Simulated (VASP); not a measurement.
VASP runs on Ni$_{3}$Al (L1_2) share one base input (PBE GGA, plane waves, VASP's PBE PAW potentials (set 64)) and change the settings named in each case.

### KPOINTS
```
Automatic mesh
0
G
 8 8 8
```

### INCAR
```
# general
SYSTEM  = Ni3Al
PREC    = Accurate
ENCUT   = 400   # plane-wave cut-off (eV)
LREAL   = .False.
LASPH   = .True.

# electronic loop
EDIFF   = 1E-6   # SCF stop (eV)
NELM    = 100
ALGO    = Normal
LMAXMIX = 4   # l cut-off of mixed one-centre charges

# smearing
ISMEAR  = 1
SIGMA   = 0.1

# functional
GGA     = PE   # PBE

# spin
ISPIN   = 2   # spin-polarised
MAGMOM  = 0.0 3*0.5

# ions
ISIF    = 2

# output
LWAVE   = .False.
LCHARG  = .False.
LORBIT  = 10
```

File POSCAR:
```
Ni3Al
1.0
  3.6414000000   0.0000000000   0.0000000000
  0.0000000000   3.6414000000   0.0000000000
  0.0000000000   0.0000000000   3.6414000000
Al Ni
1 3
Cartesian
  0.0000000000   0.0000000000   0.0000000000
  0.0000000000   1.8207000000   1.8207000000
  1.8207000000   0.0000000000   1.8207000000
  1.8207000000   1.8207000000   0.0000000000
```

POTCAR, in this order: Al Ni (PBE.64 set). Program: vasp_std.

| change | E(σ→0) (eV/atom) | pressure (GPa) | moment (μB) | −TS (eV) |
|---|---|---|---|---|
| base run | -5.4512 | -10.03 | 0.78 | -0.0008 |
| LDAU = .TRUE., LDAUJ = 0 0, LDAUL = -1 2, LDAUTYPE = 2, LDAUU = 0 1.0 | -4.9586 | -11.20 | 0.79 | -0.0004 |
| LDAU = .TRUE., LDAUJ = 0 0, LDAUL = -1 2, LDAUTYPE = 2, LDAUU = 0 2.0 | -4.4797 | -12.54 | 0.80 | -0.0006 |
| LDAU = .TRUE., LDAUJ = 0 0, LDAUL = -1 2, LDAUTYPE = 2, LDAUU = 0 3.0 | -4.0159 | -13.61 | 0.96 | 0.0003 |
| LDAU = .TRUE., LDAUJ = 0 0, LDAUL = -1 2, LDAUTYPE = 2, LDAUU = 0 4.0 | -3.5695 | -14.52 | 1.08 | 0.0017 |
| LDAU = .TRUE., LDAUJ = 0 0, LDAUL = -1 2, LDAUTYPE = 2, LDAUU = 0 5.0 | -3.1449 | -14.27 | 1.35 | 0.0005 |
| LDAU = .TRUE., LDAUJ = 0 0, LDAUL = -1 2, LDAUTYPE = 2, LDAUU = 0 6.0 | -2.7396 | -15.03 | 1.38 | -0.0003 |
| LDAU = .TRUE., LDAUJ = 0 0, LDAUL = -1 2, LDAUTYPE = 2, LDAUU = 0 8.0 | -1.9868 | (withheld) | (withheld) | 0.0003 |
| LDAU = .TRUE., LDAUJ = 0 0, LDAUL = -1 2, LDAUTYPE = 2, LDAUU = 0 5.0, LMAXMIX = 2 | -3.1449 | -14.21 | 1.35 | 0.0005 |

Q: Some entries are withheld; supply them.

A: 
- LDAU = .TRUE., LDAUJ = 0 0, LDAUL = -1 2, LDAUTYPE = 2, LDAUU = 0 8.0, pressure (GPa): -15.00
- LDAU = .TRUE., LDAUJ = 0 0, LDAUL = -1 2, LDAUTYPE = 2, LDAUU = 0 8.0, moment (μB): 1.70

Energies of different potentials or functionals have different zeros.

Left out are runs that ran out of time, are held back, or changed the cell or the kind of run, fixed moments of cells without a moment, rows past the twelfth, gaps on odd meshes, pressures of charged cells and columns that move by less than the noise.

The compound is Ni3Al in the L1_2 structure. The cell was held fixed at a lattice constant stretched well beyond equilibrium, hence the large negative pressures in every row. Ni3Al is a weak itinerant magnet, for which a large U on Ni d is a test of the setting and not a realistic description. The spin order is the one that the start imposed; others were not tried in this run.
